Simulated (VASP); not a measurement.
# Na2IF (R-3m) in VASP: G0W0 quasiparticle levels with PBE

Aim: the G0W0 quasiparticle levels of Na2IF with PBE.

Program: VASP 6.6.1. These are calculated values, not measurements. Logs are shortened: lines on timing, memory, paths and dates and some standing lists are left out, and cuts for length are marked.

## 1. The cell of the first run

It takes space group R-3m (No. 166, trigonal). Conventional cell: a = 3.997 Å, b = 3.997 Å, c = 19.238 Å, α = 90.00°, β = 90.00°, γ = 120.00°. Within 3.4 Å of F (site symmetry -3m) lie 6 Na at 2.58 Å. I (site symmetry -3m) has 6 Na at 3.08 Å and 6 F at 3.95 Å and 6 I at 4.00 Å within 4.1 Å. Within 3.4 Å of Na (site symmetry 3m) lie 3 F at 2.58 Å and 3 I at 3.08 Å and 3 Na at 3.28 Å.

## 2. G0W0 quasiparticle levels, PBE

Input file POSCAR:

```
Na2IF
1.0
    1.9984997349      1.1538343599      6.4127891683
   -1.9984997349      1.1538343599      6.4127891683
    0.0000000000     -2.3076687199      6.4127891682
F I Na
1 1 2
Direct
    1.0000000000      0.0000000000      0.0000000000
    0.5000000000      0.5000000000      0.5000000000
    0.2727987733      0.2727987733      0.2727987733
    0.7272012267      0.7272012267      0.7272012267
```

Input file INCAR.step1:

```
PREC     = Accurate       # precision mode
ENCUT    = 500            # plane-wave cutoff, eV
EDIFF    = 1E-8           # SCF threshold, eV
ISMEAR   = 0              # smearing method
SIGMA    = 0.01           # smearing width, eV
LREAL    = F              # projectors in reciprocal space
LASPH    = T              # aspherical terms in the spheres
NELM     = 60             # most SCF steps
ALGO     = Normal         # electronic algorithm
LWAVE    = T              # write WAVECAR
LCHARG   = F              # write CHGCAR
GGA      = PE             # functional
```

Input file INCAR.step2:

```
PREC     = Accurate       # precision mode
ENCUT    = 500            # plane-wave cutoff, eV
EDIFF    = 1E-8           # SCF threshold, eV
ISMEAR   = 0              # smearing method
SIGMA    = 0.01           # smearing width, eV
LREAL    = F              # projectors in reciprocal space
LASPH    = T              # aspherical terms in the spheres
NELM     = 1              # most SCF steps
ALGO     = Exact          # electronic algorithm
LWAVE    = T              # write WAVECAR
LCHARG   = F              # write CHGCAR
GGA      = PE             # functional
NBANDS   = 280            # bands
LOPTICS  = T              # frequency-dependent dielectric function
ISTART   = 1
```

Input file INCAR.step3:

```
PREC     = Accurate       # precision mode
ENCUT    = 500            # plane-wave cutoff, eV
EDIFF    = 1E-8           # SCF threshold, eV
ISMEAR   = 0              # smearing method
SIGMA    = 0.01           # smearing width, eV
LREAL    = F              # projectors in reciprocal space
LASPH    = T              # aspherical terms in the spheres
ALGO     = EVGW0          # electronic algorithm
LWAVE    = F              # write WAVECAR
LCHARG   = F              # write CHGCAR
GGA      = PE             # functional
NELMGW   = 1            
NBANDS   = 280            # bands
ENCUTGW  = 120.0          # cutoff of the response function
NOMEGA   = 96             # frequency points
PRECFOCK = Fast         
ISTART   = 1            
NBANDSGW = 24           
OMEGAMAX = 20
```

Input file KPOINTS:

```
Automatic mesh
0
Gamma
  4 4 4
```

Potentials or basis: VASP PAW PBE potentials, release 64 (F_GW, I_GW, Na_sv_GW).

Launch:

```sh
$ cat potpaw_PBE.64/F_GW/POTCAR potpaw_PBE.64/I_GW/POTCAR potpaw_PBE.64/Na_sv_GW/POTCAR > POTCAR
$ cp INCAR.step1 INCAR
$ mpirun -np 1 vasp_std > vasp.out
$ cp INCAR.step2 INCAR
$ mpirun -np 1 vasp_std > vasp.out
$ cp INCAR.step3 INCAR
$ mpirun -np 1 vasp_std > vasp.out
```

OUTCAR:

```text
PREC = Accurate
   ENCUT = 500
   EDIFF = 1E-8
   ISMEAR = 0
   LREAL = F
   LASPH = T
   GGA = PE
   NELMGW = 1
   ENCUTGW = 120.0
   PRECFOCK = Fast
   ISTART = 1

 ion  position               nearest neighbor table
   1  0.000  0.000  0.000-
   2  0.500  0.500  0.500-   3 3.08   4 3.08   3 3.08   3 3.08   4 3.08   4 3.08
   3  0.273  0.273  0.273-   2 3.08   2 3.08   2 3.08
   4  0.727  0.727  0.727-   2 3.08   2 3.08   2 3.08

  LATTYP: Found a trigonal (rhomboedric) cell.
 ALAT       =     6.8153649820
 COS(alpha) =     0.8280271262

  Lattice vectors:

 A1 = (   1.9984997349,   1.1538343599,   6.4127891683)
 A2 = (  -1.9984997349,   1.1538343599,   6.4127891683)
 A3 = (   0.0000000000,  -2.3076687199,   6.4127891682)

Analysis of symmetry for initial positions (statically):
=====================================================================
 Subroutine PRICEL returns:
 Original cell was already a primitive cell.

 Routine SETGRP: Setting up the symmetry group for a
 trigonal (rhombohedral) supercell.

 Subroutine GETGRP returns: Found 12 space group operations
 (whereof 12 operations were pure point group operations)
 out of a pool of 12 trial point group operations.

The static configuration has the point symmetry D_3d.

Analysis of symmetry for dynamics (positions and initial velocities):
=====================================================================
 Subroutine PRICEL returns:
 Original cell was already a primitive cell.

 Routine SETGRP: Setting up the symmetry group for a
 trigonal (rhombohedral) supercell.

 Subroutine GETGRP returns: Found 12 space group operations
 (whereof 12 operations were pure point group operations)
 out of a pool of 12 trial point group operations.

The dynamic configuration has the point symmetry D_3d.

 Subroutine INISYM returns: Found 12 space group operations
 (whereof 12 operations are pure point group operations),
 and found     1 'primitive' translations

----------------------------------------------------------------------------------------

                                     Primitive cell

  volume of cell :      88.7250

  direct lattice vectors                    reciprocal lattice vectors
     1.998499735  1.153834360  6.412789168     0.250187674  0.144445921  0.051979462
    -1.998499735  1.153834360  6.412789168    -0.250187674  0.144445921  0.051979462
     0.000000000 -2.307668720  6.412789168     0.000000000 -0.288891842  0.051979462

  length of vectors
     6.815364982  6.815364982  6.815364982     0.293530851  0.293530851  0.293530851

  position of ions in fractional coordinates (direct lattice)
     0.000000000  0.000000000  0.000000000
     0.500000000  0.500000000  0.500000000
     0.272798773  0.272798773  0.272798773
     0.727201227  0.727201227  0.727201227

  ion indices of the primitive-cell ions
   primitive index   ion index
                 1           1
                 2           2
                 3           3
                 4           4

----------------------------------------------------------------------------------------

 KPOINTS: Automatic mesh

Automatic generation of k-mesh.
 Grid dimensions read from file:
 generate k-points for:    4    4    4

 Generating k-lattice:

  Cartesian coordinates                     Fractional coordinates (reciprocal lattice)
     0.062546918  0.036111480  0.012994866     0.250000000  0.000000000  0.000000000
    -0.062546918  0.036111480  0.012994866     0.000000000  0.250000000  0.000000000
     0.000000000 -0.072222960  0.012994866     0.000000000  0.000000000  0.250000000

  Length of vectors
     0.073382713  0.073382713  0.073382713

  Shift w.r.t. Gamma in fractional coordinates (k-lattice)
     0.000000000  0.000000000  0.000000000

 Subroutine IBZKPT returns following result:
 ===========================================

 Found     13 irreducible k-points:

 Following reciprocal coordinates:
            Coordinates               Weight
  0.000000  0.000000  0.000000      1.000000
  0.250000 -0.000000  0.000000      6.000000
  0.500000 -0.000000  0.000000      3.000000
  0.250000  0.250000  0.000000      6.000000
  0.500000  0.250000 -0.000000     12.000000
 -0.250000  0.250000  0.000000      6.000000
  0.500000  0.500000  0.000000      3.000000
  0.250000  0.250000  0.250000      2.000000
  0.500000  0.250000  0.250000      6.000000
 -0.250000  0.250000  0.250000      6.000000
  0.500000  0.500000  0.250000      6.000000
 -0.250000  0.500000  0.250000      6.000000
  0.500000  0.500000  0.500000      1.000000
   k-points           NKPTS =     13   k-points in BZ     NKDIM =     64   number of bands    NBANDS=    280
   number of dos      NEDOS =    301   number of ions     NIONS =      4
   total plane-waves  NPLWV = 125000
   dimension x,y,z NGX =    50 NGY =   50 NGZ =   50
   dimension x,y,z NGXF=   100 NGYF=  100 NGZF=  100
   ions per type =               1   1   2
   NGX,Y,Z   is equivalent  to a cutoff of  12.20, 12.20, 12.20 a.u.
   NGXF,Y,Z  is equivalent  to a cutoff of  24.39, 24.39, 24.39 a.u.
 SYSTEM =  unknown system
   PREC   = accura    normal or accurate (medium, high low for compatibility)
   ISTART =      1    job   : 0-new  1-cont  2-samecut
   ICHARG =      0    charge: 1-file 2-atom 10-const
   ISPIN  =      1    spin polarized calculation?
   LNONCOLLINEAR =      F non collinear calculations
   LSORBIT =      F    spin-orbit coupling
   LASPH  =      T    aspherical Exc in radial PAW
   ENCUT  =  500.0 eV  36.75 Ry    6.06 a.u.  12.43 12.43 12.43*2*pi/ulx,y,z
   NELM   =     60;   NELMIN=  2; NELMDL=  0     # of ELM steps
   EDIFF  = 0.1E-07   stopping-criterion for ELM
   LREAL  =      F    real-space projection
   EDIFFG = 0.1E-06   stopping-criterion for IOM
   NSW    =      0    number of steps for IOM
   IBRION =     -1    ionic relax: 0-MD 1-quasi-New 2-CG
   NFREE  =      0    steps in history (QN), initial steepest desc. (CG)
   ISIF   =      0    stress and relaxation
   ISYM   =      3    0-nonsym 1-usesym 2-fastsym
   POTIM  = 0.5000    time-step for ionic-motion
   TEBEG  =    0.0;   TEEND  =   0.0 temperature during run
   PSTRESS=    0.0 pullay stress
   NELECT =      32.0000    total number of electrons
   NUPDOWN=      -1.0000    fix difference up-down
   EMIN   =  10.00;   EMAX   =-10.00  energy-range for DOS
   EFERMI =   0.00;   METHOD = LEGACY
   ISMEAR =     0;   SIGMA  =   0.01  broadening in eV -4-tet -1-fermi 0-gaus
   EFERMI_NEDOS =   21; number of points for ismear=-14 and -15
   IALGO  =     38    algorithm
   IMIX   =      4    mixing-type and parameters
     AMIX     =   0.40;   BMIX     =  1.00
     AMIX_MAG =   1.60;   BMIX_MAG =  1.00
  volume/ion in A,a.u.               =      22.18       149.69
  Fermi-wavevector in a.u.,A,eV,Ry     =   1.165314  2.202124 18.476117  1.357956
  Thomas-Fermi vector in A             =   2.301841
   LORBIT       =      0    0 simple, 1 ext, 2 COOP (PROOUT), +10 PAW based schemes
   GGA     = PE    functional components
   LHFCALC =     T    Hartree Fock is set to
   PRECFOCK=fast      Normal, Fast or Accurate (Low or Medium for compatibility)
   ENCUT4O =  -1.0   cutoff for four orbital integrals eV
   NKREDX  =     1    reduce k-point grid by
   NKREDY  =     1    reduce k-point grid by
   NKREDZ  =     1    reduce k-point grid by
   AEXX    =    1.0000 exact exchange contribution
   HFSCREEN=    0.0000 screening length (either q_TF or 0.3 A-1)
   HFSCREENC=   0.0000 screening length for correlation (either q_TF or 0.3 A-1)
   ENCUTFOCK=  -1.0 apply spherical cutoff to Coloumb kernel
   IVDW    =     0    specifies the selected vdW correction
   LEPSILON=     F    determine dielectric tensor
   LRPA    =     F    only Hartree local field effects (RPA)
   LRPAFORCE           =     F    calculate RPA forces
   ENCUTGW             = 120.0    cutoff for response function in eV
   ENCUTGWSOFT         =  96.0    soft cutoff for Coulomb kernel in GW response function in eV
   ENCUTLF             =  -1.0    cutoff for local field effects
   NELMGW              =     1    number of iterations in solving QP/BSE equation
   NELMHF              =     1    number of iterations in the inner HF iteration
   NKREDLFX            =     1    NKREDLFY  =   1   NKREDLFZ  =   1
 non-spin polarized calculation
 Gauss-broadening in eV      SIGMA  =   0.01
  energy-cutoff  :      500.00
  volume of cell :       88.72
 maximum number of plane-waves:      2274
 NGX is ok and might be reduce to    50
  NGX = 28; NGY = 28; NGZ = 28
   NGX = 25   NGY = 25   NGZ = 25
 maximum number of plane-waves:       276
 NGX is ok and might be reduce to    28

 QP shifts <psi_nk| G(iteration)W_0 |psi_nk>: iteration 1
 for sc-GW calculations column KS-energies equals QP-energies in previous step
 and V_xc(KS)=  KS-energies - (<T + V_ion + V_H > + <T+V_H+V_ion>^1  + <V_x>^1)

 k-point   1 :       0.0000    0.0000    0.0000
  band No.  KS-energies  QP-energies   sigma(KS)   V_xc(KS)     V^pw_x(r,r')   Z            occupation Imag(sigma)

      1     -49.3476     -58.5280     -41.5299     -29.2718     -49.1275       0.7489       2.0000       0.2029
      2     -49.3420     -58.6059     -41.5423     -29.2828     -49.1397       0.7557       2.0000       0.2024
      3     -21.3575     -26.9096     -35.1835     -28.0409     -41.0806       0.7773       2.0000       0.0737
      4     -21.2835     -26.9475     -35.5393     -28.3423     -41.3651       0.7870       2.0000       0.0517
      5     -21.2795     -26.9532     -35.5231     -28.3073     -41.3476       0.7863       2.0000       0.0488
      6     -21.2795     -26.9532     -35.5231     -28.3073     -41.3476       0.7863       2.0000       0.0488
[... 16 lines left out ...]
     23      11.7312      12.5292      -6.7615      -7.7528      -3.0594       0.8050       0.0000      -0.0894
     24      12.2734      13.1089      -6.7682      -7.8088      -2.9406       0.8029       0.0000      -0.1472

 k-point   2 :       0.2500   -0.0000    0.0000
  band No.  KS-energies  QP-energies   sigma(KS)   V_xc(KS)     V^pw_x(r,r')   Z            occupation Imag(sigma)

      1     -49.3465     -58.5360     -41.5320     -29.2739     -49.1296       0.7497       2.0000       0.2028
      2     -49.3424     -58.5909     -41.5411     -29.2820     -49.1387       0.7544       2.0000       0.2024
      3     -21.3534     -26.8984     -35.1639     -28.0244     -41.0738       0.7767       2.0000       0.0700
      4     -21.3030     -26.9638     -35.4635     -28.2596     -41.2888       0.7858       2.0000       0.0525
      5     -21.2838     -26.9539     -35.5109     -28.2941     -41.3340       0.7857       2.0000       0.0493
      6     -21.2806     -26.9375     -35.5034     -28.3037     -41.3411       0.7857       2.0000       0.0564
[... 16 lines left out ...]
     23      12.3845      13.1790      -7.6379      -8.6412      -3.6289       0.7919       0.0000      -0.0981
     24      12.4449      13.2609      -7.1304      -8.1661      -3.0791       0.7880       0.0000      -0.1370
[... 278 lines left out ...]
     23      11.7170      12.5961      -7.7274      -8.8367      -3.8093       0.7924       0.0000      -0.1095
     24      12.1208      13.0324      -7.3616      -8.5084      -3.5094       0.7949       0.0000      -0.1502

 k-point  13 :       0.5000    0.5000    0.5000
  band No.  KS-energies  QP-energies   sigma(KS)   V_xc(KS)     V^pw_x(r,r')   Z            occupation Imag(sigma)

      1     -49.3475     -58.5412     -41.5297     -29.2720     -49.1272       0.7500       2.0000       0.2029
      2     -49.3421     -58.5921     -41.5419     -29.2826     -49.1395       0.7545       2.0000       0.2024
      3     -21.3540     -26.9096     -35.1985     -28.0559     -41.0946       0.7778       2.0000       0.0660
      4     -21.2871     -26.9466     -35.5184     -28.3234     -41.3463       0.7866       2.0000       0.0614
      5     -21.2798     -26.9432     -35.5216     -28.3071     -41.3459       0.7850       2.0000       0.0488
      6     -21.2798     -26.9432     -35.5216     -28.3071     -41.3459       0.7850       2.0000       0.0488
[... 16 lines left out ...]
     23      12.5505      13.4399      -7.5917      -8.7086      -3.6689       0.7963       0.0000      -0.1130
     24      12.5505      13.4399      -7.5917      -8.7086      -3.6689       0.7963       0.0000      -0.1130
```

Wall time 38 min (1 thread of Intel Xeon 6975P-C (Granite Rapids), shared host); peak memory 1.7 GiB.

Results:

```yaml
Quasiparticle_gap: 4.16 eV
Least_direct_quasiparticle_gap: 4.16 eV
Band_gap_of_the_starting_levels_on_the_mesh: 1.94 eV
Least_direct_gap_of_the_starting_levels_on_the_mesh: 1.94 eV
```

Caveat: the k points lie up to 0.46 Å⁻¹ apart; bands, screening cutoff and mesh are small and nothing is extrapolated, so the quasiparticle values aren't converged; spin-orbit coupling is left out, which moves the levels of the heavy elements.
